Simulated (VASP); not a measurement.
These are PBEsol GGA, VASP's PBE PAW potentials (set 64) (plane waves; VASP) values and carry that method's errors.

A VASP calculation is set up with these files.

### KPOINTS
```
k-points along high-symmetry lines
10
Line-mode
Reciprocal
  0.000000   0.000000   0.000000 ! GAMMA
  0.500000  -0.000000   0.000000 ! M

  0.500000  -0.000000   0.000000 ! M
  0.333333   0.333333   0.000000 ! K

  0.333333   0.333333   0.000000 ! K
  0.000000   0.000000   0.000000 ! GAMMA

  0.000000   0.000000   0.000000 ! GAMMA
  0.000000   0.000000   0.500000 ! A

  0.000000   0.000000   0.500000 ! A
  0.500000  -0.000000   0.500000 ! L

  0.500000  -0.000000   0.500000 ! L
  0.333333   0.333333   0.500000 ! H

  0.333333   0.333333   0.500000 ! H
  0.000000   0.000000   0.500000 ! A

  0.500000  -0.000000   0.500000 ! L
  0.500000  -0.000000   0.000000 ! M

  0.333333   0.333333   0.500000 ! H
  0.333333   0.333333   0.000000 ! K
```

### INCAR
```
# general
SYSTEM =Mg3Sb2
PREC   =Accurate
ENCUT  =520
LREAL  =.FALSE.
LASPH  =.TRUE.
ICHARG =11

# electronic loop
EDIFF  =1E-7
NELM   =100
ALGO   =Normal
LMAXMIX=4

# smearing
ISMEAR =0
SIGMA  =0.05

# functional
GGA    =PS

# output
LWAVE  =.FALSE.
LCHARG =.FALSE.
LORBIT =11
```

**POSCAR**
```
Mg3Sb2
14.3117120
  0.1594229907  -0.2761287308   0.0000000000
  0.1594229907   0.2761287308   0.0000000000
  0.0000000000   0.0000000000   0.5000000174
Mg Sb
3 2
direct
  0.0000000000   0.0000000000   1.0000000000
  0.3333330000   0.6666670000   0.6339901148
  0.6666670000   0.3333330000   0.3660098852
  0.3333330000   0.6666670000   0.2241337230
  0.6666670000   0.3333330000   0.7758662770
```

POTCAR, in this order: Mg Sb (PBE.64 set). Program: vasp_std. Read from the step before: CHGCAR.

The resulting files:

**OSZICAR**
```
       N       E                     dE             d eps       ncg     rms          rms(c)
DAV:   1     0.466160069529E+02    0.46616E+02   -0.52347E+03  2160   0.101E+03
DAV:   2    -0.110036279502E+02   -0.57620E+02   -0.53321E+02  2660   0.136E+02
DAV:   3    -0.150296773100E+02   -0.40260E+01   -0.36104E+01  2904   0.356E+01
DAV:   4    -0.151260718008E+02   -0.96394E-01   -0.96014E-01  2536   0.524E+00
DAV:   5    -0.151273522446E+02   -0.12804E-02   -0.12804E-02  2564   0.792E-01
DAV:   6    -0.151273842646E+02   -0.32020E-04   -0.32019E-04  2572   0.115E-01
DAV:   7    -0.151273853367E+02   -0.10721E-05   -0.10722E-05  2552   0.204E-02
DAV:   8    -0.151273853809E+02   -0.44118E-07   -0.44585E-07  2472   0.371E-03
   1 F= -.15127385E+02 E0= -.15127304E+02  d E =-.162320E-03
```

File OUTCAR:
```
 val. band max:        4.5841037199   @ k =   0.0000   0.0000   0.0000

 cond. band min:       4.7438310781   @ k =   0.5000   0.0000   0.3333



 k-point     1 :       0.0000    0.0000    0.0000
  band No.  band energies     occupation
      1      -5.9015      2.00000
      2      -4.5859      2.00000
      3      -0.4738      2.00000
      4       3.3565      2.00000
      5       3.3565      2.00000
      6       4.0893      2.00000
      7       4.0893      2.00000
      8       4.5841      1.97519
      9       5.6339      0.00000
     10       5.6535      0.00000
     11       7.5034      0.00000
     12       7.5034      0.00000

 k-point     2 :       0.0556    0.0000    0.0000
  band No.  band energies     occupation
      1      -5.8797      2.00000
      2      -4.5731      2.00000
      3      -0.4469      2.00000
      4       3.1086      2.00000
      5       3.2840      2.00000
      6       3.8410      2.00000
      7       4.1001      2.00000
      8       4.5531      1.99820
      9       5.8623      0.00000
     10       5.9051      0.00000
     11       7.3184      0.00000
     12       7.5516      0.00000

 k-point     3 :       0.1111    0.0000    0.0000
  band No.  band energies     occupation
      1      -5.8149      2.00000
      2      -4.5361      2.00000
      3      -0.3664      2.00000
      4       2.5637      2.00000
      5       3.1092      2.00000
      6       3.3416      2.00000
      7       4.0991      2.00000
      8       4.4544      2.00000
      9       6.2226      0.00000
     10       6.3748      0.00000
     11       7.1074      0.00000
     12       7.6923      0.00000

 k-point     4 :       0.1667    0.0000    0.0000
  band No.  band energies     occupation
      1      -5.7094      2.00000
      2      -4.4796      2.00000
      3      -0.2339      2.00000
      4       1.9450      2.00000
      5       2.7941      2.00000
      6       2.8963      2.00000
      7       4.0522      2.00000
...
```

The density is held fixed in this step, so its total energy and stress have no physical meaning. Unless said otherwise, spin-orbit coupling is left out, though it shifts the bands of the heavy elements here.

The compound is Mg3Sb2 in the a-la2o3 structure. It was relaxed first.
